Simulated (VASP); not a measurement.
Output of a VASP run:

**OUTCAR**
```
 ion  position               nearest neighbor table
   1  0.375  0.250  0.000-  28 2.29  31 2.29  58 2.29  29 2.29   2 2.79  18 2.79
   2  0.125  0.083  0.000-  26 2.29  31 2.29  28 2.29  69 2.29  21 2.79   1 2.79
   3  0.375  0.250  0.500-  32 2.29  27 2.29  62 2.29  25 2.29   4 2.79  20 2.79
   4  0.125  0.083  0.500-  30 2.29  27 2.29  32 2.29  65 2.29  23 2.79   3 2.79
   5  0.375  0.583  0.000-  39 2.29  66 2.29  37 2.29  36 2.29   6 2.79  22 2.79
   6  0.125  0.417  0.000-  36 2.29  53 2.29  34 2.29  39 2.29   5 2.79  13 2.79
   7  0.375  0.583  0.500-  35 2.29  70 2.29  33 2.29  40 2.29   8 2.79  24 2.79
   8  0.125  0.417  0.500-  40 2.29  49 2.29  38 2.29  35 2.29   7 2.79  15 2.79
   9  0.375  0.917  0.000-  45 2.29  44 2.29  47 2.29  50 2.29  14 2.79  10 2.79
  10  0.125  0.750  0.000-  47 2.29  44 2.29  61 2.29  42 2.29   9 2.79  17 2.79
  11  0.375  0.917  0.500-  41 2.29  48 2.29  43 2.29  54 2.29  16 2.79  12 2.79
  12  0.125  0.750  0.500-  43 2.29  48 2.29  57 2.29  46 2.29  11 2.79  19 2.79
  13  0.875  0.250  0.000-  52 2.29  55 2.29  34 2.29  53 2.29   6 2.79  14 2.79
  14  0.625  0.083  0.000-  50 2.29  55 2.29  52 2.29  45 2.29   9 2.79  13 2.79
  15  0.875  0.250  0.500-  56 2.29  51 2.29  38 2.29  49 2.29   8 2.79  16 2.79
  16  0.625  0.083  0.500-  54 2.29  51 2.29  56 2.29  41 2.29  11 2.79  15 2.79
  17  0.875  0.583  0.000-  63 2.29  42 2.29  61 2.29  60 2.29  18 2.79  10 2.79
  18  0.625  0.417  0.000-  60 2.29  29 2.29  58 2.29  63 2.29  17 2.79   1 2.79
  19  0.875  0.583  0.500-  59 2.29  46 2.29  57 2.29  64 2.29  20 2.79  12 2.79
  20  0.625  0.417  0.500-  64 2.29  25 2.29  62 2.29  59 2.29  19 2.79   3 2.79
  21  0.875  0.917  0.000-  69 2.29  68 2.29  71 2.29  26 2.29   2 2.79  22 2.79
  22  0.625  0.750  0.000-  71 2.29  68 2.29  37 2.29  66 2.29   5 2.79  21 2.79
  23  0.875  0.917  0.500-  65 2.29  72 2.29  67 2.29  30 2.29   4 2.79  24 2.79
  24  0.625  0.750  0.500-  67 2.29  72 2.29  33 2.29  70 2.29   7 2.79  23 2.79
  25  0.442  0.266  0.342-  20 2.29   3 2.29
  26  0.058  0.067  0.158-   2 2.29  21 2.29
  27  0.308  0.100  0.457-   4 2.29   3 2.29
  28  0.192  0.234  0.043-   1 2.29   2 2.29
  29  0.442  0.266  0.842-  18 2.29   1 2.29
  30  0.058  0.067  0.658-   4 2.29  23 2.29
  31  0.308  0.100  0.957-   2 2.29   1 2.29
  32  0.192  0.234  0.543-   3 2.29   4 2.29
  33  0.442  0.600  0.342-  24 2.29   7 2.29
  34  0.058  0.400  0.158-  13 2.29   6 2.29
  35  0.308  0.433  0.457-   7 2.29   8 2.29
  36  0.192  0.567  0.043-   6 2.29   5 2.29
  37  0.442  0.600  0.842-  22 2.29   5 2.29
  38  0.058  0.400  0.658-  15 2.29   8 2.29
  39  0.308  0.433  0.957-   5 2.29   6 2.29
  40  0.192  0.567  0.543-   8 2.29   7 2.29
  41  0.442  0.933  0.342-  11 2.29  16 2.29
  42  0.058  0.734  0.158-  17 2.29  10 2.29
  43  0.308  0.766  0.457-  12 2.29  11 2.29
  44  0.192  0.900  0.043-   9 2.29  10 2.29
  45  0.442  0.933  0.842-   9 2.29  14 2.29
  46  0.058  0.734  0.658-  19 2.29  12 2.29
  47  0.308  0.766  0.957-  10 2.29   9 2.29
  48  0.192  0.900  0.543-  11 2.29  12 2.29
  49  0.942  0.266  0.342-   8 2.29  15 2.29
  50  0.558  0.067  0.158-  14 2.29   9 2.29
  51  0.808  0.100  0.457-  16 2.29  15 2.29
  52  0.692  0.234  0.043-  13 2.29  14 2.29
  53  0.942  0.266  0.842-   6 2.29  13 2.29
  54  0.558  0.067  0.658-  16 2.29  11 2.29
  55  0.808  0.100  0.957-  14 2.29  13 2.29
  56  0.692  0.234  0.543-  15 2.29  16 2.29
  57  0.942  0.600  0.342-  12 2.29  19 2.29
  58  0.558  0.400  0.158-   1 2.29  18 2.29
  59  0.808  0.433  0.457-  19 2.29  20 2.29
  60  0.692  0.567  0.043-  18 2.29  17 2.29
  61  0.942  0.600  0.842-  10 2.29  17 2.29
  62  0.558  0.400  0.658-   3 2.29  20 2.29
  63  0.808  0.433  0.957-  17 2.29  18 2.29
  64  0.692  0.567  0.543-  20 2.29  19 2.29
  65  0.942  0.933  0.342-  23 2.29   4 2.29
  66  0.558  0.734  0.158-   5 2.29  22 2.29
  67  0.808  0.766  0.457-  24 2.29  23 2.29
  68  0.692  0.900  0.043-  21 2.29  22 2.29
  69  0.942  0.933  0.842-  21 2.29   2 2.29
  70  0.558  0.734  0.658-   7 2.29  24 2.29
  71  0.808  0.766  0.957-  22 2.29  21 2.29
  72  0.692  0.900  0.543-  23 2.29  24 2.29
  LATTYP: Found a triclinic cell.
 ALAT       =    17.0394718920
 B/A-ratio  =     1.3534213954
 C/A-ratio  =     0.9019302787
 COS(alpha) =     0.0011971472
 COS(beta)  =     0.4594738626
 COS(gamma) =     0.7975148666
...
```

**OSZICAR**
```
...
       N       E                     dE             d eps       ncg     rms          rms(c)
DAV:   1    -0.377303163145E+03    0.66446E-02   -0.70054E-01   528   0.131E+00    0.567E-01
RMM:   2    -0.377305930095E+03   -0.27670E-02   -0.36216E-02   460   0.380E-01    0.171E-01
RMM:   3    -0.377306516361E+03   -0.58627E-03   -0.75634E-03   467   0.185E-01    0.135E-01
RMM:   4    -0.377306570353E+03   -0.53991E-04   -0.13338E-03   475   0.794E-02    0.699E-02
RMM:   5    -0.377306599450E+03   -0.29098E-04   -0.32092E-04   472   0.370E-02    0.190E-02
RMM:   6    -0.377306600632E+03   -0.11818E-05   -0.11555E-04   447   0.192E-02    0.270E-02
RMM:   7    -0.377306603439E+03   -0.28064E-05   -0.21167E-05   282   0.901E-03
   4 F= -.37730660E+03 E0= -.37730660E+03  d E =-.131969E+02
       N       E                     dE             d eps       ncg     rms          rms(c)
DAV:   1    -0.377306817926E+03   -0.21729E-03   -0.42167E-02   544   0.330E-01    0.192E-01
RMM:   2    -0.377307027928E+03   -0.21000E-03   -0.24059E-03   460   0.983E-02    0.481E-02
RMM:   3    -0.377307069761E+03   -0.41833E-04   -0.50894E-04   487   0.467E-02    0.371E-02
RMM:   4    -0.377307070191E+03   -0.43036E-06   -0.81552E-05   423   0.192E-02
   5 F= -.37730707E+03 E0= -.37730707E+03  d E =-.466753E-03
       N       E                     dE             d eps       ncg     rms          rms(c)
DAV:   1    -0.377307070665E+03   -0.90373E-06   -0.40501E-05   456   0.115E-02    0.829E-03
RMM:   2    -0.377307070706E+03   -0.40931E-07   -0.40851E-06   254   0.416E-03    0.551E-03
RMM:   3    -0.377307070810E+03   -0.10434E-06   -0.18260E-06   230   0.257E-03    0.295E-03
RMM:   4    -0.377307070854E+03   -0.43990E-07   -0.31480E-07   124   0.165E-03
   6 F= -.37730707E+03 E0= -.37730707E+03  d E =-.467415E-03
       N       E                     dE             d eps       ncg     rms          rms(c)
DAV:   1    -0.377307734358E+03   -0.66355E-03   -0.39574E-03   512   0.984E-02    0.467E-02
RMM:   2    -0.377307756064E+03   -0.21706E-04   -0.20062E-04   458   0.286E-02    0.134E-02
RMM:   3    -0.377307761620E+03   -0.55563E-05   -0.40166E-05   328   0.136E-02    0.989E-03
RMM:   4    -0.377307762247E+03   -0.62638E-06   -0.66361E-06   253   0.557E-03
   7 F= -.37730776E+03 E0= -.37730776E+03  d E =-.691393E-03
       N       E                     dE             d eps       ncg     rms          rms(c)
DAV:   1    -0.377309194334E+03   -0.14327E-02   -0.35371E-02   512   0.294E-01    0.148E-01
RMM:   2    -0.377309351705E+03   -0.15737E-03   -0.17804E-03   460   0.850E-02    0.440E-02
RMM:   3    -0.377309384597E+03   -0.32892E-04   -0.34686E-04   462   0.403E-02    0.290E-02
RMM:   4    -0.377309389611E+03   -0.50137E-05   -0.64757E-05   398   0.175E-02
   8 F= -.37730939E+03 E0= -.37730939E+03  d E =-.231876E-02
       N       E                     dE             d eps       ncg     rms          rms(c)
DAV:   1    -0.377309916851E+03   -0.53225E-03   -0.14139E-01   504   0.588E-01    0.284E-01
RMM:   2    -0.377310523829E+03   -0.60698E-03   -0.72007E-03   460   0.171E-01    0.811E-02
RMM:   3    -0.377310643619E+03   -0.11979E-03   -0.14294E-03   463   0.816E-02    0.586E-02
RMM:   4    -0.377310662932E+03   -0.19313E-04   -0.28952E-04   483   0.357E-02    0.448E-02
RMM:   5    -0.377310665973E+03   -0.30410E-05   -0.56333E-05   409   0.161E-02
   9 F= -.37731067E+03 E0= -.37731067E+03  d E =-.359512E-02
```

### OUTCAR
```
------------------------ aborting loop because EDIFF is reached ----------------------------------------
  FORCE on cell =-STRESS in cart. coord.  units (eV):
  Direction    XX          YY          ZZ          XY          YZ          ZX
  --------------------------------------------------------------------------------------
  Total        0.0067261     -0.5769214     -0.3470193      0.0726535      0.2069542     -0.0142349
  in kB        0.0045511     -0.3903677     -0.2348069      0.0491602      0.1400334     -0.0096319
  external PRESSURE =      -0.2068745 kB  Pullay stress =       0.0000000 kB
  volume of cell :     2367.85
      direct lattice vectors                 reciprocal lattice vectors
    -6.344198641 11.132387152  5.587750518    -0.000000000  0.044913997  0.089481447
     9.516297961-16.698580728  8.381625777     0.052541440  0.000000000  0.059654298
     6.344198641 11.132387152 -5.587750518     0.078812160  0.044913997  0.000000000
 POSITION                                       TOTAL-FORCE (eV/Angst)
 -----------------------------------------------------------------------------------
      0.00016     -0.00003      4.19141         0.000561      0.001775     -0.013620
      6.34404     11.13242     -4.19141        -0.000561     -0.001775      0.013620
      3.17225      5.56617      1.39753         0.000561      0.001775     -0.013620
      3.17194      5.56623     -1.39753        -0.000561     -0.001775      0.013620
      3.17225     -5.56622      6.98528         0.000561      0.001775     -0.013620
      9.51615      5.56622     -1.39753        -0.000561     -0.001775      0.013620
      6.34435     -0.00002      4.19140         0.000561      0.001775     -0.013620
      6.34405      0.00002      1.39635        -0.000561     -0.001775      0.013620
      6.34436    -11.13242      9.77916         0.000561      0.001775     -0.013620
     12.68824      0.00003      1.39634        -0.000561     -0.001775      0.013620
      9.51646     -5.56623      6.98528         0.000561      0.001775     -0.013620
      9.51614     -5.56617      4.19022        -0.000561     -0.001775      0.013620
     -3.17194      5.56617      6.98528         0.000561      0.001775     -0.013620
      3.17194     16.69861     -1.39753        -0.000561     -0.001775      0.013620
      0.00016     11.13236      4.19141         0.000561      0.001775     -0.013620
     -0.00016     11.13242      1.39634        -0.000561     -0.001775      0.013620
      0.00015     -0.00002      9.77915         0.000561      0.001775     -0.013620
      6.34405     11.13241      1.39635        -0.000561     -0.001775      0.013620
      3.17225      5.56617      6.98528         0.000561      0.001775     -0.013620
      3.17195      5.56622      4.19022        -0.000561     -0.001775      0.013620
      3.17226     -5.56623     12.57303         0.000561      0.001775     -0.013620
      9.51614      5.56622      4.19022        -0.000561     -0.001775      0.013620
      6.34436     -0.00003      9.77916         0.000561      0.001775     -0.013620
      6.34404      0.00003      6.98410        -0.000561     -0.001775      0.013620
      2.02029      4.41199      2.79352        -0.007370      0.000900     -0.001069
      1.15182      1.15420      0.00036         0.007370     -0.000900      0.001069
      2.02022      6.71987     -0.00062        -0.002429     -0.010075     -0.000836
      1.15188     -1.15367      2.79450         0.002429      0.010075      0.000836
      5.19239      9.97818     -0.00036        -0.007370      0.000900     -0.001069
      4.32391      6.72039     -2.79351         0.007370     -0.000900      0.001069
      5.19232     12.28607     -2.79450        -0.002429     -0.010075     -0.000836
      4.32398      4.41252      0.00062         0.002429      0.010075      0.000836
      5.19239     -1.15420      5.58739        -0.007370      0.000900     -0.001069
      4.32391     -4.41199      2.79424         0.007370     -0.000900      0.001069
      5.19231      1.15369      2.79325        -0.002429     -0.010075     -0.000836
      4.32398     -6.71988      5.58838         0.002429      0.010075      0.000836
      8.36449      4.41199      2.79352        -0.007370      0.000900     -0.001069
      7.49601      1.15420      0.00036         0.007370     -0.000900      0.001069
      8.36441      6.71988     -0.00063        -0.002429     -0.010075     -0.000836
      7.49608     -1.15369      2.79450         0.002429      0.010075      0.000836
      8.36448     -6.72039      8.38126        -0.007370      0.000900     -0.001069
      7.49601     -9.97818      5.58811         0.007370     -0.000900      0.001069
      8.36442     -4.41252      5.58713        -0.002429     -0.010075     -0.000836
      7.49608    -12.28607      8.38225         0.002429      0.010075      0.000836
     11.53658     -1.15420      5.58739        -0.007370      0.000900     -0.001069
     10.66811     -4.41199      2.79423         0.007370     -0.000900      0.001069
     11.53652      1.15367      2.79325        -0.002429     -0.010075     -0.000836
     10.66818     -6.71987      5.58838         0.002429      0.010075      0.000836
     -1.15181      9.97818      5.58739        -0.007370      0.000900     -0.001069
     -2.02028      6.72039      2.79424         0.007370     -0.000900      0.001069
     -1.15188     12.28607      2.79325        -0.002429     -0.010075     -0.000836
     -2.02022      4.41252      5.58837         0.002429      0.010075      0.000836
      2.02029     15.54437      2.79352        -0.007370      0.000900     -0.001069
      1.15182     12.28658      0.00036         0.007370     -0.000900      0.001069
      2.02022     17.85226     -0.00062        -0.002429     -0.010075     -0.000836
      1.15188      9.97871      2.79450         0.002429      0.010075      0.000836
...
```
(Selected blocks of OUTCAR.)

### POSCAR
```
S48Si24
1
   -6.3441986409    11.1323871523     5.5877505177
    9.5162979613   -16.6985807284     8.3816257766
    6.3441986409    11.1323871523    -5.5877505177
Si S
24 48
Direct
  0.3750000000   0.2500000000   0.0000000000
  0.1250000000   0.0833330000   0.0000000000
  0.3750000000   0.2500000000   0.5000000000
  0.1250000000   0.0833330000   0.5000000000
  0.3750000000   0.5833330000   0.0000000000
  0.1250000000   0.4166670000   0.0000000000
  0.3750000000   0.5833330000   0.5000000000
  0.1250000000   0.4166670000   0.5000000000
  0.3750000000   0.9166670000   0.0000000000
  0.1250000000   0.7500000000   0.0000000000
  0.3750000000   0.9166670000   0.5000000000
  0.1250000000   0.7500000000   0.5000000000
  0.8750000000   0.2500000000   0.0000000000
  0.6250000000   0.0833330000   0.0000000000
  0.8750000000   0.2500000000   0.5000000000
  0.6250000000   0.0833330000   0.5000000000
  0.8750000000   0.5833330000   0.0000000000
  0.6250000000   0.4166670000   0.0000000000
  0.8750000000   0.5833330000   0.5000000000
  0.6250000000   0.4166670000   0.5000000000
  0.8750000000   0.9166670000   0.0000000000
  0.6250000000   0.7500000000   0.0000000000
  0.8750000000   0.9166670000   0.5000000000
  0.6250000000   0.7500000000   0.5000000000
  0.4423750000   0.2661870000   0.3416550000
  0.0576250000   0.0671470000   0.1583450000
  0.3076250000   0.0995200000   0.4569050000
  0.1923750000   0.2338130000   0.0430950000
  0.4423750000   0.2661870000   0.8416550000
  0.0576250000   0.0671470000   0.6583450000
  0.3076250000   0.0995200000   0.9569050000
  0.1923750000   0.2338130000   0.5430950000
  0.4423750000   0.5995200000   0.3416550000
  0.0576250000   0.4004800000   0.1583450000
  0.3076250000   0.4328530000   0.4569050000
  0.1923750000   0.5671470000   0.0430950000
  0.4423750000   0.5995200000   0.8416550000
  0.0576250000   0.4004800000   0.6583450000
  0.3076250000   0.4328530000   0.9569050000
  0.1923750000   0.5671470000   0.5430950000
  0.4423750000   0.9328530000   0.3416550000
  0.0576250000   0.7338130000   0.1583450000
  0.3076250000   0.7661870000   0.4569050000
  0.1923750000   0.9004800000   0.0430950000
  0.4423750000   0.9328530000   0.8416550000
  0.0576250000   0.7338130000   0.6583450000
  0.3076250000   0.7661870000   0.9569050000
  0.1923750000   0.9004800000   0.5430950000
  0.9423750000   0.2661870000   0.3416550000
  0.5576250000   0.0671470000   0.1583450000
  0.8076250000   0.0995200000   0.4569050000
  0.6923750000   0.2338130000   0.0430950000
  0.9423750000   0.2661870000   0.8416550000
  0.5576250000   0.0671470000   0.6583450000
  0.8076250000   0.0995200000   0.9569050000
  0.6923750000   0.2338130000   0.5430950000
  0.9423750000   0.5995200000   0.3416550000
  0.5576250000   0.4004800000   0.1583450000
  0.8076250000   0.4328530000   0.4569050000
  0.6923750000   0.5671470000   0.0430950000
  0.9423750000   0.5995200000   0.8416550000
  0.5576250000   0.4004800000   0.6583450000
  0.8076250000   0.4328530000   0.9569050000
  0.6923750000   0.5671470000   0.5430950000
  0.9423750000   0.9328530000   0.3416550000
  0.5576250000   0.7338130000   0.1583450000
  0.8076250000   0.7661870000   0.4569050000
  0.6923750000   0.9004800000   0.0430950000
  0.9423750000   0.9328530000   0.8416550000
  0.5576250000   0.7338130000   0.6583450000
  0.8076250000   0.7661870000   0.9569050000
  0.6923750000   0.9004800000   0.5430950000
```

**Question.** Reconstruct the remaining input files.

**Answer.** This is not unique; one that fits is the input of the run itself, PBE GGA, plane waves, VASP's PBE PAW potentials (set 64).

**INCAR**
```
SYSTEM = S48Si24
PREC = Normal; ENCUT = 400; LREAL = Auto
LASPH = .True.; SYMPREC = 1E-4
EDIFF = 1E-5; NELM = 100; NELMIN = 4
ALGO = Fast
ISMEAR = 0; SIGMA = 0.05
GGA = PE
IBRION = 2; NSW = 20; ISIF = 2
EDIFFG = -0.03
LWAVE = .True.; LCHARG = .False.
```

File KPOINTS:
```
K-points
0
G
  1 1 1
0 0 0
```

POTCAR, in this order: Si S (PBE.64 set). Program: vasp_gam.

The supercell is sampled at Γ alone, which is coarse: total energies, pressure and levels can be off, energies of defects by several tenths of an eV.

The cell is a supercell, built from a database entry that may be metastable or hypothetical.
